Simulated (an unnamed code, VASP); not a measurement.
# Al2Si6O15 (amorphous 86SiO2-14Al2O3 (mol %)) in two plane-wave programs, part 2 of 2

One calculation is typed for both programs; each brings its own data sets. How far apart do they land? Of the first pair: The structure shown is the start of the unnamed-code relaxation below; VASP solves that cell, so the two are compared at the walk's first step.

VASP 6.6.1 and the unnamed code.

So far. Step 3 (VASP: single point, PBE, start cell, pair 1): The run ends at a pressure of 3.72 GPa, with forces up to 2.5 eV/Å.

## (6) VASP: single point, PBE, relaxed cell, pair 2

Level of this step: PBE; plane waves and PAW (Si, Al, O) (VASP).

The same cell, functional, mesh and smearing now go to VASP, with its own data sets.

Contents of INCAR:

```
SYSTEM = Al2Si6O15
PREC = Accurate
ENCUT = 600
EDIFF = 1E-06
NELM = 120
ISMEAR = -1
SIGMA = 0.025
LREAL = Auto
ALGO = Normal
GGA = PE
NBANDS = 304
LORBIT = 11
LWAVE = .FALSE.
LCHARG = .FALSE.
ISIF = 2
LASPH = .TRUE.
GGA_COMPAT = .FALSE.
EFERMI = MIDGAP
NCORE = 2
```

Contents of POSCAR:

```
Al2Si6O15
1.0
   11.0443110000      0.1231340000     -0.2654300000
    0.1231340000     10.5389520000      0.1798690000
   -0.2654300000      0.1798690000     11.0092180000
Si Al O
24 8 60
Direct
    0.4322600000      0.6374400000      0.1740200000
    0.2042700000      0.7977300000      0.9126700000
    0.7393200000      0.8224600000      0.9637000000
    0.8427200000      0.5212300000      0.3316500000
    0.4219000000      0.6441800000      0.8978400000
    0.7574400000      0.1223600000      0.7320000000
    0.8042600000      0.9778200000      0.3235100000
    0.0634400000      0.9124900000      0.2558900000
    0.3284300000      0.4164900000      0.7930400000
    0.0033000000      0.3968900000      0.1600500000
    0.3805900000      0.9217000000      0.5816700000
    0.5491600000      0.3949900000      0.1126700000
    0.3911900000      0.1950500000      0.9600600000
    0.6720300000      0.7445500000      0.2431000000
    0.5390600000      0.0029600000      0.8127100000
    0.0488000000      0.4864100000      0.7462900000
    0.6174000000      0.1891000000      0.3024500000
    0.1349000000      0.8391700000      0.5232300000
    0.3857700000      0.1779000000      0.4221800000
    0.1829000000      0.0441900000      0.0368700000
    0.7230600000      0.3291700000      0.5168200000
    0.4724800000      0.4312100000      0.5514500000
    0.1581800000      0.6539800000      0.1621600000
    0.1297200000      0.2975900000      0.3950400000
    0.0733400000      0.5623800000      0.4773300000
    0.9643100000      0.0123400000      0.8544400000
    0.9159200000      0.9646700000      0.5935200000
    0.8874900000      0.3214600000      0.8946700000
    0.9849500000      0.2306200000      0.6433800000
    0.6802300000      0.5426500000      0.8984100000
[... 56 atom lines left out ...]
    0.9517600000      0.6068600000      0.3790500000
    0.1188800000      0.9221000000      0.3951300000
    0.4848400000      0.2841700000      0.0332000000
    0.0639000000      0.0834400000      0.9540500000
    0.6640800000      0.2159700000      0.4418000000
    0.1848000000      0.6927300000      0.4839500000
```

Contents of KPOINTS:

```
Automatic mesh
0
Gamma
1 1 1
0 0 0
```

PAW data sets: Si, Al and O (PBE family, release 64).

On the command line:

```sh
> mpirun -np 8 vasp_gam
```

Output:

```text
[... set-up lines as in an earlier step ...]
 entering main loop
       N       E                     dE             d eps       ncg     rms          rms(c)
DAV:   1     0.464192673425E+04    0.46419E+04   -0.30387E+05   616   0.172E+03
DAV:   2    -0.388037206399E+03   -0.50300E+04   -0.48588E+04   744   0.388E+02
DAV:   3    -0.799039046470E+03   -0.41100E+03   -0.40829E+03   728   0.118E+02
DAV:   4    -0.807723057084E+03   -0.86840E+01   -0.86507E+01   728   0.185E+01
[...]
DAV:  17    -0.708772819677E+03    0.74415E-05   -0.88986E-05   736   0.283E-02    0.184E-02
DAV:  18    -0.708772818755E+03    0.92133E-06   -0.58410E-05   712   0.199E-02    0.931E-03
DAV:  19    -0.708772818166E+03    0.58979E-06   -0.63128E-06   704   0.647E-03
   1 F= -.70877282E+03 E0= -.70877282E+03  d E =0.000000E+00
```

OUTCAR, selected parts (step 6):

```text
  Total       -0.7667865     -1.0904887     -1.0407105     -0.2188035      0.2398774     -0.2440395
  in kB       -0.9596791     -1.3648118     -1.3025114     -0.2738456      0.3002209     -0.3054300
  external PRESSURE =      -1.2090008 kB  Pullay stress =       0.0000000 kB

 POSITION                                       TOTAL-FORCE (eV/Angst)
 -----------------------------------------------------------------------------------
      4.80631      6.80248      1.91575        -0.030719      0.034333      0.044279
      2.11200      8.59655     10.13705         0.004712     -0.008973     -0.021839
      8.01076      8.93224     10.56128        -0.035603      0.025052      0.027498
      9.28341      5.65664      3.52128        -0.062035     -0.027724      0.014074
      4.50060      7.00243      9.88840        -0.013989      0.045802     -0.008557
      8.18617      1.51448      7.87971         0.004074      0.058109     -0.020454
      8.91703     10.46242      3.52400        -0.016837     -0.004808     -0.042570
[...]
7.34103      5.96432      9.80784         0.006647      0.044509     -0.007053
     10.28290      7.92418      9.55190         0.001088     -0.012898     -0.013358
      3.72363      7.27823      4.75492        -0.003399     -0.005667     -0.021211
      6.93201      3.46771      2.31787        -0.006475      0.000949      0.000553
      4.96782      5.19287      1.96618         0.008457     -0.034918     -0.006212
      4.64731      3.31210      5.37596         0.002401      0.000101     -0.006677
[...]
-----------------------------------------------------------------------------------
    total drift:                               -0.013446      0.013303     -0.002090

  FREE ENERGIE OF THE ION-ELECTRON SYSTEM (eV)
  ---------------------------------------------------
  free  energy   TOTEN  =      -708.7728181655 eV

  energy  without entropy=     -708.7728181655  energy(sigma->0) =     -708.77281817

[... 1 part as in an earlier step ...]

[... 2 further parts left out ...]
[key lines of the parts left out:]
E-fermi :   3.1921
```

The run ends at a pressure of -0.12 GPa, with forces up to 0.078 eV/Å.

## (7) Differences

What differs besides the data sets and the points named for the pairs above, as far as they apply: the cutoff is 420 eV in the unnamed code and 600 eV in VASP (PREC = Accurate, projectors in real space). Total energies have different zeros and are not compared.

Both answers:

| quantity | unnamed code | VASP | difference |
| --- | --- | --- | --- |
| pressure (GPa) | 0.00 | -0.12 | +0.13 |
| gap on the k mesh (eV) | 3.972 | 3.958 | +0.013 |

Forces on 7 of the 92 atoms, those with the largest forces and the largest differences (eV/Å; atoms numbered as in POSCAR):

| atom | unnamed code x, y, z | VASP x, y, z |
| --- | --- | --- |
| Si4 | -0.002, 0.000, 0.003 | -0.062, -0.028, 0.014 |
| Si11 | -0.009, -0.003, 0.001 | 0.033, 0.030, 0.050 |
| Si21 | 0.001, 0.002, -0.003 | 0.050, -0.013, 0.044 |
| Si24 | -0.005, -0.002, 0.006 | -0.011, -0.074, -0.022 |
| O63 | 0.000, 0.004, 0.000 | 0.021, 0.044, -0.045 |
| O65 | 0.003, -0.002, 0.000 | 0.065, -0.020, -0.014 |
| O82 | 0.005, -0.009, -0.003 | 0.030, -0.061, -0.018 |

The forces differ by 21 meV/Å r.m.s., where the r.m.s. force is 0.005 eV/Å in the unnamed code and 0.021 eV/Å in VASP: the atoms lie near their places of rest in the unnamed code, so a percentage would say little (all taken over all components). A gap on the mesh is an upper bound, since the band edges may lie between its points.

## (8) What came out

| Quantity | Value |
| --- | --- |
| r.m.s. force difference (single point, PBE, start cell, pair 1) | 2.8 % of the r.m.s. force |
| r.m.s. force difference (single point, PBE, relaxed cell, pair 2) | 21 meV/Å |

What this shows: The r.m.s. force difference is 21 meV/Å (single point, PBE, relaxed cell, pair 2), beyond the 12 meV/Å picked in this series as the mark of a large difference. What causes the difference of the single point, PBE, relaxed cell, pair 2 pair stays open here. Such differences can come from data sets, numerical settings and the points named under the comparisons, not from the functional's error against experiment.

[Lines on the potential files, build, host, timing and source positions are cut from VASP's logs without a mark.]

[Logs are printed without paths, hosts, clocks, repeated set-up lines and the standing remarks that a program may print on its own settings, such as how far it seeks lower states.]

[Hosts, paths, dates, database ids (printed as entryN), source tags and the programs' standing remarks are cut or masked in the printed files.]

[VASP runs that did not converge can be left out without a line of their own.]
